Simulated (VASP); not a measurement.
# A VASP study of MnAlGe (PBEsol): structure first, properties next

Aim: relax MnAlGe, then compute properties on the relaxed cell. The steps: magnetic order: ferromagnetic, magnetic order: antiferromagnetic within the cell, magnetic order: antiferromagnetic, q = (0, 0, 1/2), magnetic order: antiferromagnetic, q = (1/2, 1/2, 1/2), magnetic order: antiferromagnetic, q = (1/2, 1/2, 0), the orders side by side, full relaxation (PBEsol), second relaxation, single point with fields (PBEsol), band structure (PBEsol), density of states (PBEsol), band structure (PBEsol + SOC), zone-centre phonons (PBEsol) and optical spectrum (PBEsol). The start is a cell from a database of measured crystal structures.

Main program and level: VASP 6.6.1; PBEsol, spin-polarised from a ferromagnetic start; plane waves and PAW (Mn_pv, Al, Ge_d), in the first sound run; inputs show where later runs differ.

## Step 1: The structure

The structure is tetragonal, space group P4/nmm (No. 129). Conventional cell: a = 3.914 Å, b = 3.914 Å, c = 5.933 Å, α = 90.00°, β = 90.00°, γ = 90.00°. Nearest to Mn lie 4 Al at 2.54 Å and 4 Ge at 2.57 Å and 4 Mn at 2.77 Å. Al has 4 Mn at 2.54 Å and 5 Ge at 2.65 to 2.77 Å nearest. Nearest to Ge lie 4 Mn at 2.57 Å and 5 Al at 2.65 to 2.77 Å. Farther neighbours are not listed.

Structure file:

```xyz
6
Lattice="3.9140 0.0000 0.0000 0.0000 3.9140 0.0000 0.0000 0.0000 5.9330" Properties=species:S:1:pos:R:3 pbc="T T T"
Mn    0.0000    0.0000    0.0000
Mn    1.9570    1.9570    0.0000
Al    1.9570    0.0000    4.3133
Al    0.0000    1.9570    1.6197
Ge    1.9570    0.0000    1.6612
Ge    0.0000    1.9570    4.2718
```

## Step 2: Magnetic order: ferromagnetic

The properties of a magnet depend on its order, so a few collinear patterns are compared first on the cell as listed, beginning with all moments parallel. PBEsol restores the gradient expansion of exchange and is tuned for the cells of solids.

INCAR reads:

```
SYSTEM = MnAlGe
PREC = Accurate
ENCUT = 410
EDIFF = 1E-06
NELM = 100
ISMEAR = 1
SIGMA = 0.2
LREAL = .FALSE.
ALGO = Normal
GGA = PS
NBANDS = 45
ISPIN = 2
MAGMOM = 4 4 0 0 0 0
LASPH = .TRUE.
LMAXMIX = 4
LORBIT = 11
LWAVE = .FALSE.
LCHARG = .FALSE.
KPAR = 8
ISIF = 2
```

POSCAR reads:

```
MnAlGe
1.0
    3.9140000000      0.0000000000      0.0000000000
    0.0000000000      3.9140000000      0.0000000000
    0.0000000000      0.0000000000      5.9330000000
Mn Al Ge
2 2 2
Direct
    0.0000000000      0.0000000000      0.0000000000
    0.5000000000      0.5000000000      0.0000000000
    0.5000000000      0.0000000000      0.7270000000
    0.0000000000      0.5000000000      0.2730000000
    0.5000000000      0.0000000000      0.2800000000
    0.0000000000      0.5000000000      0.7200000000
```

KPOINTS reads:

```
Automatic mesh
0
Gamma
6 6 4
0 0 0
```

The projector-augmented-wave data sets are Mn_pv, Al and Ge_d (PBE family, release 64).

Launch:

```console
> mpirun -np 8 vasp_std
```

Output:

```text
[banner, memory and clock lines left out]
running    8 mpi-ranks, on    1 nodes
 distrk:  each k-point on    1 cores,    8 groups
 distr:  one band on    1 cores,    1 groups

 POSCAR found type information on POSCAR MnAlGe
 POSCAR found :  3 types and       6 ions
|                                                                             |
|           W    W    AA    RRRRR   N    N  II  N    N   GGGG   !!!           |
|           W    W   A  A   R    R  NN   N  II  NN   N  G    G  !!!           |
|           W    W  A    A  R    R  N N  N  II  N N  N  G       !!!           |
|           W WW W  AAAAAA  RRRRR   N  N N  II  N  N N  G  GGG   !            |
|           WW  WW  A    A  R   R   N   NN  II  N   NN  G    G                |
|           W    W  A    A  R    R  N    N  II  N    N   GGGG   !!!           |
|                                                                             |
|     For optimal performance we recommend to set                             |
|       NCORE = 2 up to number-of-cores-per-socket                            |
|     NCORE specifies how many cores store one orbital (NPAR=cpu/NCORE).      |
|     This setting can greatly improve the performance of VASP for DFT.       |
|     The default, NCORE=1 might be grossly inefficient on modern             |
|     multi-core architectures or massively parallel machines. Do your        |
|     Unfortunately you need to use the default for GW and RPA                |
|     calculations (for HF NCORE is supported but not extensively tested      |
|     yet).                                                                   |
|                                                                             |

|                                                                             |
|               ----> ADVICE to this user running VASP <----                  |
|                                                                             |
|     You enforced a specific xc type in the INCAR file but a different       |
|     [... a line on the potential file left out ...]
|     I HOPE YOU KNOW WHAT YOU ARE DOING!                                     |
|                                                                             |

 LDA part: xc-table for (Slater+PW92), standard interpolation
 POSCAR, INCAR and KPOINTS ok, starting setup
 FFT: planning ... GRIDC
 FFT: planning ... GRID_SOFT
 FFT: planning ... GRID
 WAVECAR not read
 entering main loop
       N       E                     dE             d eps       ncg     rms          rms(c)
DAV:   1     0.580771468720E+03    0.58077E+03   -0.25917E+04  7487   0.257E+03
DAV:   2     0.480161063366E+02   -0.53276E+03   -0.49989E+03  5400   0.665E+02
DAV:   3    -0.367716333247E+02   -0.84788E+02   -0.82516E+02  5766   0.174E+02
DAV:   4    -0.407496121003E+02   -0.39780E+01   -0.39600E+01  6281   0.413E+01
DAV:   5    -0.408495092593E+02   -0.99897E-01   -0.99883E-01  6106   0.742E+00    0.250E+01
DAV:   6    -0.455787026401E+02   -0.47292E+01   -0.35463E+01  5948   0.453E+01    0.303E+01
DAV:   7    -0.387332306982E+02    0.68455E+01   -0.46034E+01  6054   0.400E+01    0.747E+00
DAV:   8    -0.386867636448E+02    0.46467E-01   -0.15852E+00  6113   0.727E+00    0.302E+00
DAV:   9    -0.386720297577E+02    0.14734E-01   -0.12013E-01  6303   0.170E+00    0.146E+00
DAV:  10    -0.386562649115E+02    0.15765E-01   -0.33198E-02  6385   0.113E+00    0.455E-01
DAV:  11    -0.386556348806E+02    0.63003E-03   -0.63129E-03  5830   0.507E-01    0.235E-01
DAV:  12    -0.386555056215E+02    0.12926E-03   -0.63116E-04  6558   0.140E-01    0.893E-02
DAV:  13    -0.386555142111E+02   -0.85896E-05   -0.11039E-04  6511   0.619E-02    0.358E-02
DAV:  14    -0.386555140165E+02    0.19457E-06   -0.17609E-05  5223   0.322E-02    0.161E-02
DAV:  15    -0.386555149974E+02   -0.98095E-06   -0.29510E-06  4984   0.106E-02
   1 F= -.38655515E+02 E0= -.38653959E+02  d E =-.466665E-02  mag=     3.4533
```

It took 21 s on 8 MPI ranks of Intel Xeon Platinum 8488C (Sapphire Rapids), shared host; peak memory 2.4 GiB; 2.6 min of CPU time.

The logs omit lines about the potential files and the build; timing stands in the text.

OUTCAR, selected parts (step 2):

```text
ion  position               nearest neighbor table
   1  0.000  0.000  0.000-   3 2.54   4 2.54   4 2.54   3 2.54   5 2.57   6 2.57   6 2.57   5 2.57
                             2 2.77   2 2.77   2 2.77   2 2.77
   2  0.500  0.500  0.000-   3 2.54   4 2.54   3 2.54   4 2.54   5 2.57   5 2.57   6 2.57   6 2.57
                             1 2.77   1 2.77   1 2.77   1 2.77
   3  0.500  0.000  0.727-   1 2.54   2 2.54   2 2.54   1 2.54   5 2.65   6 2.77   6 2.77   6 2.77
                             6 2.77
   4  0.000  0.500  0.273-   1 2.54   2 2.54   1 2.54   2 2.54   6 2.65   5 2.77   5 2.77   5 2.77
                             5 2.77
   5  0.500  0.000  0.280-   1 2.57   2 2.57   2 2.57   1 2.57   3 2.65   4 2.77   4 2.77   4 2.77
                             4 2.77
   6  0.000  0.500  0.720-   1 2.57   2 2.57   1 2.57   2 2.57   4 2.65   3 2.77   3 2.77   3 2.77
                             3 2.77

  LATTYP: Found a simple tetragonal cell.
 ALAT       =     3.9140000000
 C/A-ratio  =     1.5158405723

 Subroutine GETGRP returns: Found 16 space group operations
 (whereof  8 operations were pure point group operations)

The static configuration has the point symmetry D_2d.
 The point group associated with its full space group is D_4h.

 Found     30 irreducible k-points:

   k-points           NKPTS =     30   k-points in BZ     NKDIM =     30   number of bands    NBANDS=     45

   dimension x,y,z NGX =    28 NGY =   28 NGZ =   40
   dimension x,y,z NGXF=    56 NGYF=   56 NGZF=   80

   ENCUT  =  410.0 eV  30.13 Ry    5.49 a.u.   6.46  6.46  9.80*2*pi/ulx,y,z

   NELECT =      60.0000    total number of electrons

 k-points in reciprocal lattice and weights: Automatic mesh
   0.00000000  0.00000000  0.00000000       0.007
   0.16666667  0.00000000  0.00000000       0.028
   0.33333333  0.00000000  0.00000000       0.028
   0.50000000  0.00000000  0.00000000       0.014
   0.16666667  0.16666667  0.00000000       0.028
   0.33333333  0.16666667  0.00000000       0.056
   0.50000000  0.16666667  0.00000000       0.028
   0.33333333  0.33333333  0.00000000       0.028
   0.50000000  0.33333333  0.00000000       0.028
[...]
0.50000000  0.33333333  0.50000000       0.028
   0.50000000  0.50000000  0.50000000       0.007

 average (electrostatic) potential at core
       1 -66.2888       2 -66.2888       3 -72.0847       4 -72.0847       5 -70.7045
       6 -70.7045

 E-fermi :   8.1209

 spin component 1
 k-point     1 :       0.0000    0.0000    0.0000
  band No.  band energies     occupation
    ...
     27       6.4459      1.00000
     28       6.7136      1.00000
     29       6.7552      1.00000
     30       6.7552      1.00000
     31       7.3071      1.00000
     32       8.5156     -0.00870
     33       8.8185     -0.00000
     34      10.8339     -0.00000
     35      10.8339     -0.00000
     36      11.4036     -0.00000
    ...

 k-point     2 :       0.1667    0.0000    0.0000
  band No.  band energies     occupation
    ...
     27       6.4936      1.00000
     28       6.6136      1.00000
     29       6.7576      1.00000
     30       7.1448      1.00000
     31       7.5496      1.00020
     32       8.3917     -0.03331
     33       8.5921     -0.00215
     34      10.3217     -0.00000
     35      10.7083     -0.00000
     36      10.8453     -0.00000
    ...

 k-point     3 :       0.3333    0.0000    0.0000
  band No.  band energies     occupation
    ...
     28       6.4232      1.00000
     29       6.7483      1.00000
     30       6.8716      1.00000
     31       7.0072      1.00000
     32       7.7600      1.01426
     33       8.4391     -0.02350
     34      10.3478     -0.00000
     35      10.4378     -0.00000
     36      11.1832     -0.00000
     37      12.2967      0.00000
    ...

 k-point     4 :       0.5000    0.0000    0.0000
  band No.  band energies     occupation
    ...
     28       6.0844      1.00000
     29       6.6670      1.00000
     30       6.6670      1.00000
     31       7.2066      1.00000
     32       7.2066      1.00000
     33       9.1682     -0.00000
     34       9.1682     -0.00000
     35      11.0153     -0.00000
     36      11.0153     -0.00000
     37      12.7665      0.00000
    ...

 k-point     5 :       0.1667    0.1667    0.0000
  band No.  band energies     occupation
    ...
     27       6.4129      1.00000
     28       6.8022      1.00000
     29       6.8543      1.00000
     30       7.0239      1.00000
     31       7.9535      0.99892
     32       8.3371     -0.03162
     33       8.7069     -0.00014
     34       8.9240     -0.00000
     35      11.0896     -0.00000
     36      11.2620     -0.00000
    ...

 k-point     6 :       0.3333    0.1667    0.0000
  band No.  band energies     occupation
    ...
     28       6.5113      1.00000
     29       6.7023      1.00000
     30       6.8592      1.00000
     31       7.2893      1.00000
     32       7.7548      1.01328
     33       8.3098     -0.01833
     34       8.8483     -0.00000
     35      10.1523     -0.00000
     36      11.7026     -0.00000
     37      12.0106     -0.00000
    ...

  Total       -3.1068730     -3.1068730     -4.2535499      0.0000000      0.0000000      0.0000000
  in kB      -54.7668908    -54.7668908    -74.9801194      0.0000000      0.0000000      0.0000000
  external PRESSURE =     -61.5046336 kB  Pullay stress =       0.0000000 kB

  energy-cutoff  :      410.00
  volume of cell :       90.89
      direct lattice vectors                 reciprocal lattice vectors
     3.914000000  0.000000000  0.000000000     0.255493102  0.000000000  0.000000000
     0.000000000  3.914000000  0.000000000     0.000000000  0.255493102  0.000000000
     0.000000000  0.000000000  5.933000000     0.000000000  0.000000000  0.168548795

 POSITION                                       TOTAL-FORCE (eV/Angst)
 -----------------------------------------------------------------------------------
      0.00000      0.00000      0.00000        -0.000000      0.000000      0.000000
      1.95700      1.95700      0.00000        -0.000000     -0.000000      0.000000
      1.95700      0.00000      4.31329        -0.000000     -0.000000     -0.762914
      0.00000      1.95700      1.61971        -0.000000     -0.000000      0.762914
      1.95700      0.00000      1.66124        -0.000000      0.000000     -0.039666
      0.00000      1.95700      4.27176         0.000000      0.000000      0.039666
 -----------------------------------------------------------------------------------
    total drift:                                0.000000      0.000000      0.000000

  FREE ENERGIE OF THE ION-ELECTRON SYSTEM (eV)
  ---------------------------------------------------
  free  energy   TOTEN  =       -38.6555149974 eV

  energy  without entropy=      -38.6508483460  energy(sigma->0) =      -38.65395945

 total charge
# of ion       s       p       d       tot
------------------------------------------
    1        0.315   6.320   5.219  11.854
    2        0.315   6.320   5.219  11.854
    3        0.414   0.368   0.000   0.782
    4        0.414   0.368   0.000   0.782
    5        1.114   1.246  10.050  12.410
    6        1.114   1.246  10.050  12.410
--------------------------------------------------
tot          3.687  15.868  30.539  50.094

 magnetization (x)
# of ion       s       p       d       tot
------------------------------------------
    1        0.009   0.020   1.756   1.785
    2        0.009   0.020   1.756   1.785
    3       -0.013  -0.010   0.000  -0.023
    4       -0.013  -0.010   0.000  -0.023
    5       -0.006  -0.057   0.004  -0.059
    6       -0.006  -0.057   0.004  -0.059
--------------------------------------------------
tot         -0.019  -0.094   3.521   3.408

[... 6 further parts left out ...]
```

The k-mesh is coarse for a metal. The PAW data sets were made with PBE, which is usual practice but a small mismatch for other functionals. At this level the cell is under a tension of 6.2 GPa, so at these settings it is away from equilibrium.

This step gave:

```
SCF cycles                                        : 15
electrons                                         : 60
bands                                             : 45
irreducible k-points                              : 30
symmetry operations                               : 16
free energy (TOTEN)                               : -38.66 eV
energy at zero smearing                           : -38.65 eV
Fermi energy                                      : 8.121 eV
pressure                                          : -6.150 GPa
moment of the cell, from the last line of the log : 3.453 μB
metallic                                          : yes
```

Spin moment in the PAW sphere by atom:

| atom | spin moment in the PAW sphere (μB) |
| --- | --- |
| Mn1 | 1.78 |
| Mn2 | 1.78 |
| Al3 | -0.02 |
| Al4 | -0.02 |
| Ge5 | -0.06 |
| Ge6 | -0.06 |

Force by atom:

| atom | x (eV/Å) | y (eV/Å) | z (eV/Å) | size |
| --- | --- | --- | --- | --- |
| Mn1 | 0.000 | 0.000 | 0.000 | 0.000 |
| Mn2 | 0.000 | 0.000 | 0.000 | 0.000 |
| Al3 | 0.000 | 0.000 | -0.763 | 0.763 |
| Al4 | 0.000 | 0.000 | 0.763 | 0.763 |
| Ge5 | 0.000 | 0.000 | -0.040 | 0.040 |
| Ge6 | 0.000 | 0.000 | 0.040 | 0.040 |

The run ends ferromagnetic with a largest moment of 1.78 μB, and the mesh shows no gap.

[end of part 1 of 10]

[Lines on the potential files, build, host, timing and source positions are cut from VASP's logs without a mark.]

[Logs are printed without paths, hosts, clocks, repeated set-up lines and the standing remarks that a program may print on its own settings, such as how far it seeks lower states.]

[Hosts, paths, dates, database ids (printed as entryN), source tags and the programs' standing remarks are cut or masked in the printed files.]

[A measured line is paired with the nearest computed mode of its activity, which favours agreement.]

[In band tables of VASP the shares of atoms and orbitals are scaled to a sum of 1 inside the atoms' spheres.]
